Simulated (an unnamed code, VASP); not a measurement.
# Cross-check of NaClO3 between VASP and the unnamed code

Aim: how closely do two programs agree when they are given the same cell, functional and k mesh? The cell is generated by rule, not measured, and may not be a known phase. The cell is taken from a series of runs on this material, whose earlier steps may have relaxed or scaled it; both programs get it as it stands.

Method: plane waves, with VASP 6.6.1 beside it; zone-centre phonons at PBEsol, in the unnamed code.

The structure was built from a prototype and need not be the compound's stable phase.

## 1. The starting structure

The structure is trigonal, space group R3m (No. 160). The conventional cell has a = 5.412 Å, b = 5.412 Å, c = 8.681 Å, α = 90.00°, β = 90.00°, γ = 120.00°. Nearest to Na lie 9 O at 2.43 to 2.96 Å. Nearest to Cl lie 3 O at 1.50 Å. O has 2 Cl at 1.50 to 2.90 Å and 3 Na at 2.43 to 2.96 Å nearest. Farther neighbours and most contacts between anions are not listed.

## 2. VASP: zone-centre phonons, PBEsol

Second derivatives magnify differences that forces hide, and they need a tight electronic threshold.

Lines of VASP's logs that name or quote its potential files are left out.

File INCAR:

```
SYSTEM = NaClO3
PREC = Accurate
ENCUT = 600
EDIFF = 1E-08
NELM = 120
ISMEAR = 0
SIGMA = 0.01
LREAL = .FALSE.
ALGO = Normal
GGA = PS
NBANDS = 22
LORBIT = 11
LWAVE = .FALSE.
LCHARG = .FALSE.
ISIF = 2
IBRION = 8
LEPSILON = .TRUE.
LASPH = .TRUE.
GGA_COMPAT = .FALSE.
EFERMI = MIDGAP
KPAR = 2
```

File POSCAR:

```
NaClO3
1.0
    2.7059507572      1.5622813981      2.8935023979
   -2.7059507572      1.5622813981      2.8935023979
    0.0000000000     -3.1245627962      2.8935023979
Na Cl O
1 1 3
Direct
    0.0374375889      0.0374375889      0.0374375889
    0.5010682167      0.5010682167      0.5010682167
    0.8638633997      0.4188153974      0.4188153974
    0.4188153974      0.4188153974      0.8638633997
    0.4188153974      0.8638633997      0.4188153974
```

File KPOINTS:

```
Automatic mesh
0
Gamma
6 6 6
0 0 0
```

The projector-augmented-wave data sets are Na_pv, Cl and O (PBE family, release 64).

Launch:

```bash
$ mpirun -np 2 vasp_std
```

Numbers of over 12 decimals in the logs are rounded to 6 here.

What it wrote:

```text
[banner, memory and clock lines left out]
running    2 mpi-ranks, on    1 nodes
 distrk:  each k-point on    1 cores,    2 groups
 distr:  one band on    1 cores,    1 groups

 POSCAR found type information on POSCAR NaClO
 POSCAR found :  3 types and       5 ions
|                                                                             |
|               ----> ADVICE to this user running VASP <----                  |
|                                                                             |
|     You enforced a specific xc type in the INCAR file but a different       |
|     [... a line on the potential file left out ...]
|     I HOPE YOU KNOW WHAT YOU ARE DOING!                                     |
|                                                                             |

 LDA part: xc-table for (Slater+PW92), standard interpolation
 POSCAR, INCAR and KPOINTS ok, starting setup
 FFT: planning ... GRIDC
 FFT: planning ... GRID_SOFT
 FFT: planning ... GRID
 WAVECAR not read
 entering main loop
       N       E                     dE             d eps       ncg     rms          rms(c)
DAV:   1     0.324277249661E+03    0.32428E+03   -0.16517E+04  1408   0.168E+03
DAV:   2    -0.994130357113E+00   -0.32527E+03   -0.30286E+03  1784   0.412E+02
DAV:   3    -0.264340991597E+02   -0.25440E+02   -0.25117E+02  1788   0.122E+02
DAV:   4    -0.269979037732E+02   -0.56380E+00   -0.56126E+00  1594   0.197E+01
DAV:   5    -0.270132259882E+02   -0.15322E-01   -0.15316E-01  1684   0.312E+00    0.437E+01
DAV:   6    -0.224095728592E+02    0.46037E+01   -0.14854E+01  1604   0.323E+01    0.179E+01
DAV:   7    -0.224631654555E+02   -0.53593E-01   -0.16579E+00  1624   0.918E+00    0.182E+01
DAV:   8    -0.224559057135E+02    0.72597E-02   -0.43659E-02  1690   0.166E+00    0.129E+01
DAV:   9    -0.224541556729E+02    0.17500E-02   -0.23847E-02  1706   0.130E+00    0.213E+00
DAV:  10    -0.224538742283E+02    0.28144E-03   -0.22695E-03  1630   0.439E-01    0.833E-01
DAV:  11    -0.224541225189E+02   -0.24829E-03   -0.11130E-03  1492   0.221E-01    0.158E-01
DAV:  12    -0.224542390105E+02   -0.11649E-03   -0.16699E-04  1516   0.989E-02    0.210E-01
DAV:  13    -0.224542313443E+02    0.76662E-05   -0.99825E-06  1708   0.281E-02    0.975E-02
DAV:  14    -0.224542368412E+02   -0.54969E-05   -0.16629E-05  1488   0.262E-02    0.140E-02
DAV:  15    -0.224542371751E+02   -0.33391E-06   -0.65500E-07  1754   0.647E-03    0.602E-03
DAV:  16    -0.224542373120E+02   -0.13691E-06   -0.16441E-07  1534   0.265E-03    0.439E-03
DAV:  17    -0.224542373322E+02   -0.20222E-07   -0.19556E-08  1410   0.120E-03    0.590E-04
DAV:  18    -0.224542373373E+02   -0.50527E-08   -0.35028E-09  1130   0.450E-04
   1 F= -.22454237E+02 E0= -.22454237E+02  d E =0.000000E+00
 Linear response reoptimize wavefunctions to high precision
DAV:   1    -0.224542373378E+02   -0.50068E-09   -0.69700E-10  1172   0.241E-04
DAV:   2    -0.224542373378E+02    0.13642E-10   -0.18233E-10   938   0.128E-04
 Linear response G [H, r] |phi>, progress :
  Direction:   1
       N       E                     dE             d eps       ncg     rms
RMM:   1    -0.112937527353E+03   -0.11294E+03   -0.14239E+02  3307   0.129E+02
RMM:   2    -0.109350885903E+03    0.35866E+01   -0.18284E+01  2644   0.332E+01
RMM:   3    -0.109543513294E+03   -0.19263E+00   -0.15268E+00  2930   0.906E+00
RMM:   4    -0.109556719030E+03   -0.13206E-01   -0.73954E-02  2787   0.200E+00
RMM:   5    -0.109557571082E+03   -0.85205E-03   -0.74277E-03  2954   0.577E-01
RMM:   6    -0.109557870982E+03   -0.29990E-03   -0.26246E-03  2924   0.194E-01
RMM:   7    -0.109557840631E+03    0.30351E-04   -0.62670E-04  3019   0.916E-02
RMM:   8    -0.109557840223E+03    0.40776E-06   -0.78476E-05  2974   0.261E-02
RMM:   9    -0.109557840219E+03    0.42811E-08   -0.68768E-06  2692   0.101E-02
RMM:  10    -0.109557840290E+03   -0.71643E-07   -0.36882E-06  2271   0.226E-03
RMM:  11    -0.109557840428E+03   -0.13791E-06    0.23624E-06  2043   0.873E-04
RMM:  12    -0.109557840081E+03    0.34699E-06   -0.66027E-06  1821   0.624E-04
RMM:  13    -0.109557840318E+03   -0.23659E-06   -0.17215E-05  1683   0.572E-04
RMM:  14    -0.109557840228E+03    0.89707E-07   -0.23589E-05  1654   0.544E-04
RMM:  15    -0.109557840303E+03   -0.74933E-07   -0.19514E-05  1626   0.534E-04
RMM:  16    -0.109557840282E+03    0.21052E-07   -0.26762E-05  1530   0.527E-04
 Linear response G [H, r] |phi>, progress :
  Direction:   2
       N       E                     dE             d eps       ncg     rms
RMM:   1    -0.111632720646E+03   -0.11163E+03   -0.12453E+02  3286   0.130E+02
RMM:   2    -0.106137767662E+03    0.54950E+01   -0.18598E+01  2706   0.332E+01
RMM:   3    -0.106335253696E+03   -0.19749E+00   -0.14131E+00  2899   0.886E+00
RMM:   4    -0.106352122507E+03   -0.16869E-01   -0.71816E-02  2801   0.199E+00
[...]
dielectric tensor                  component  3 :     0.072     0.203     2.212
 Linear response DOF=           6
 Linear response progress:
  Degree of freedom:   1/  6
       N       E                     dE             d eps       ncg     rms          rms(c)
RMM:   1    -0.159070760437E+00   -0.15907E+00   -0.38510E-01  5228   0.417E+00
RMM:   2    -0.162758866723E+00   -0.36881E-02   -0.23531E-02  7541   0.756E-01    0.273E-02
[...]
RMM:   4    -0.186565778222E+00    0.82561E-03   -0.15148E-03  8734   0.239E-01    0.169E-01
RMM:   5    -0.186545769693E+00    0.20009E-04   -0.22492E-04 10075   0.792E-02    0.235E-02
RMM:   6    -0.186672906604E+00   -0.12714E-03   -0.57242E-05 10091   0.258E-02    0.825E-03
RMM:   7    -0.186677492989E+00   -0.45864E-05    0.31573E-06  9563   0.106E-02    0.238E-03
RMM:   8    -0.186672685103E+00    0.48079E-05    0.56528E-06  9327   0.424E-03    0.665E-04
RMM:   9    -0.186676484769E+00   -0.37997E-05   -0.14468E-06  9711   0.160E-03    0.340E-04
RMM:  10    -0.186678439259E+00   -0.19545E-05   -0.25012E-06  9718   0.686E-04    0.797E-05
RMM:  11    -0.186678030333E+00    0.40893E-06   -0.16914E-07 10476   0.231E-04    0.432E-05
RMM:  12    -0.186678086240E+00   -0.55907E-07   -0.50138E-07  9427   0.892E-05    0.131E-05
RMM:  13    -0.186678073970E+00    0.12270E-07   -0.18367E-07 10550   0.331E-05    0.379E-06
RMM:  14    -0.186678066082E+00    0.78880E-08   -0.23183E-07  9925   0.148E-05    0.526E-07
RMM:  15    -0.186678055910E+00    0.10172E-07   -0.12879E-07  8812   0.815E-06    0.373E-07
RMM:  16    -0.186678061750E+00   -0.58400E-08   -0.18811E-07  6428   0.684E-06    0.103E-07
RMM:  17    -0.186678060257E+00    0.14930E-08   -0.17862E-07  5998   0.662E-06    0.553E-08
 first order change of Fermi-energy   0.11616E+00
 force on displaced ion       2 direction 1 : -44.735   0.123  -0.000
 Born effective charge ion    2 direction 1 :   2.863  -0.000  -0.000
 Linear response progress:
  Degree of freedom:   4/  6
       N       E                     dE             d eps       ncg     rms          rms(c)
RMM:   1    -0.192184879095E+00   -0.19218E+00    0.75780E-02  3696   0.243E+00
RMM:   2    -0.187719036759E+00    0.44658E-02   -0.80618E-03  2696   0.627E-01    0.118E+00
RMM:   3    -0.182918370631E+00    0.48007E-02   -0.37241E-03  2598   0.324E-01    0.629E-01
RMM:   4    -0.180491646079E+00    0.24267E-02   -0.24759E-03  2651   0.257E-01    0.117E-01
RMM:   5    -0.180559382098E+00   -0.67736E-04   -0.10992E-04  2741   0.764E-02    0.324E-02
RMM:   6    -0.180685291872E+00   -0.12591E-03   -0.14261E-05  2698   0.250E-02    0.814E-03
RMM:   7    -0.180707908517E+00   -0.22617E-04   -0.27179E-06  2733   0.907E-03    0.208E-03
RMM:   8    -0.180707007937E+00    0.90058E-06   -0.19702E-07  2775   0.230E-03    0.885E-04
RMM:   9    -0.180701824518E+00    0.51834E-05   -0.12890E-08  2558   0.118E-03    0.169E-04
RMM:  10    -0.180702185107E+00   -0.36059E-06    0.26828E-07  2808   0.431E-04    0.138E-04
RMM:  11    -0.180702524275E+00   -0.33917E-06    0.22422E-07  2764   0.178E-04    0.477E-05
RMM:  12    -0.180702243870E+00    0.28040E-06   -0.12652E-07  2819   0.745E-05    0.239E-05
RMM:  13    -0.180702376546E+00   -0.13268E-06   -0.23773E-07  2786   0.317E-05    0.391E-06
RMM:  14    -0.180702385153E+00   -0.86062E-08    0.14138E-08  2832   0.147E-05    0.675E-06
 first order change of Fermi-energy   0.85900E+01
 force on displaced ion       2 direction 3 :  -0.000  -0.000 -42.739
 Born effective charge ion    2 direction 3 :   0.000   0.000   1.109
 Linear response progress:
  Degree of freedom:   5/  6
       N       E                     dE             d eps       ncg     rms          rms(c)
RMM:   1    -0.376133285009E+00   -0.37613E+00    0.33957E-01 12970   0.371E+00
RMM:   2    -0.362455427773E+00    0.13678E-01   -0.18647E-02  9744   0.876E-01    0.882E-01
RMM:   3    -0.363114586246E+00   -0.65916E-03   -0.26078E-03  9006   0.357E-01    0.454E-01
RMM:   4    -0.364513919190E+00   -0.13993E-02   -0.81232E-04  9090   0.173E-01    0.104E-01
RMM:   5    -0.364707840630E+00   -0.19392E-03   -0.10209E-04  9566   0.694E-02    0.283E-02
RMM:   6    -0.364648120077E+00    0.59721E-04   -0.16583E-05  9520   0.255E-02    0.112E-02
RMM:   7    -0.364645827011E+00    0.22931E-05   -0.45179E-06 10388   0.601E-03    0.673E-03
RMM:   8    -0.364626061036E+00    0.19766E-04   -0.14713E-07  8986   0.336E-03    0.145E-03
RMM:   9    -0.364621842718E+00    0.42183E-05   -0.67937E-07  9897   0.120E-03    0.296E-04
RMM:  10    -0.364625961432E+00   -0.41187E-05    0.50757E-07  9555   0.666E-04    0.325E-04
RMM:  11    -0.364625663114E+00    0.29832E-06   -0.18406E-07  9914   0.235E-04    0.379E-05
RMM:  12    -0.364625414332E+00    0.24878E-06    0.58667E-08 10031   0.892E-05    0.491E-05
RMM:  13    -0.364625589047E+00   -0.17471E-06    0.27359E-08 10002   0.438E-05    0.429E-06
RMM:  14    -0.364625557485E+00    0.31562E-07    0.32255E-08 10256   0.195E-05    0.241E-06
RMM:  15    -0.364625562130E+00   -0.46458E-08    0.99067E-09  9533   0.118E-05    0.147E-06
 first order change of Fermi-energy  -0.15294E+01
 force on displaced ion       3 direction 1 : -23.209 -10.430  -7.532
 Born effective charge ion    3 direction 1 :  -1.686  -0.557  -0.108
 Linear response progress:
  Degree of freedom:   6/  6
       N       E                     dE             d eps       ncg     rms          rms(c)
RMM:   1    -0.381950506220E+00   -0.38195E+00    0.13511E-01  6810   0.347E+00
RMM:   2    -0.366601626475E+00    0.15349E-01   -0.14353E-02  5577   0.824E-01    0.619E-01
RMM:   3    -0.367704912155E+00   -0.11033E-02   -0.11315E-03  5731   0.266E-01    0.250E-01
RMM:   4    -0.368872969162E+00   -0.11681E-02   -0.33705E-04  5363   0.112E-01    0.772E-02
RMM:   5    -0.369303069294E+00   -0.43010E-03   -0.46926E-05  5797   0.470E-02    0.134E-02
RMM:   6    -0.369287123150E+00    0.15946E-04    0.30519E-06  5698   0.159E-02    0.662E-03
RMM:   7    -0.369280115587E+00    0.70076E-05   -0.93409E-08  6056   0.520E-03    0.465E-03
RMM:   8    -0.369271455720E+00    0.86599E-05   -0.10821E-06  5645   0.187E-03    0.983E-04
RMM:   9    -0.369266216333E+00    0.52394E-05    0.39173E-07  5957   0.748E-04    0.216E-04
RMM:  10    -0.369266792374E+00   -0.57604E-06   -0.47643E-08  5692   0.318E-04    0.125E-04
RMM:  11    -0.369266620465E+00    0.17191E-06   -0.82936E-08  5749   0.159E-04    0.555E-05
RMM:  12    -0.369266590139E+00    0.30327E-07   -0.23610E-08  5852   0.823E-05    0.367E-05
RMM:  13    -0.369266664733E+00   -0.74594E-07   -0.27834E-08  6186   0.335E-05    0.532E-06
RMM:  14    -0.369266655167E+00    0.95655E-08   -0.79404E-09  5798   0.174E-05    0.607E-06
 first order change of Fermi-energy  -0.29886E+01
 force on displaced ion       3 direction 3 :  -7.513  -4.338  -8.781
 Born effective charge ion    3 direction 3 :  -0.597  -0.345  -0.729
 Born effective charges drift removed
 Linear response finished
```

(Continued in part 2 of 3.)

[Lines on the potential files, build, host, timing and source positions are cut from VASP's logs without a mark.]

[Logs are printed without paths, hosts, clocks, repeated set-up lines and the standing remarks that a program may print on its own settings, such as how far it seeks lower states.]

[Hosts, paths, dates, database ids (printed as entryN), source tags and the programs' standing remarks are cut or masked in the printed files.]
